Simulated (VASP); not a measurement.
A cell of NbN (rock salt) near equilibrium:

```
CELL_PARAMETERS angstrom
      0.00000     2.20923     2.20923
      2.20923     0.00000     2.20923
      2.20923     2.20923     0.00000
ATOMIC_POSITIONS crystal
  Nb 0.00000 0.00000 0.00000
  N  0.50000 0.50000 0.50000
```

Level of theory: PBE GGA, VASP's PBE PAW potentials (set 64) (plane waves; VASP).

```tsv
run	ΔE (meV/atom)	σxx	σyy	σzz	largest shear component, with its sign (GPa)
as it is	0.0	-0.06	-0.06	-0.06	0.00
after one change	3.9	-2.30	-8.47	-2.30	0.00
```
Stress is in GPa, positive when the cell is compressed.

Question: Which change was made?
A) uniaxial strain of -1.5 % along y
B) biaxial strain of -1.5 % in the xz plane
C) biaxial strain of -3.0 % in the xz plane
D) uniaxial strain of +1.5 % along y

Answer: D, uniaxial strain of +1.5 % along y

The compound is NbN in the rock salt structure, the cubic δ form, which competes with hexagonal ones. VASP warned that the highest band is occupied, so more bands are needed.
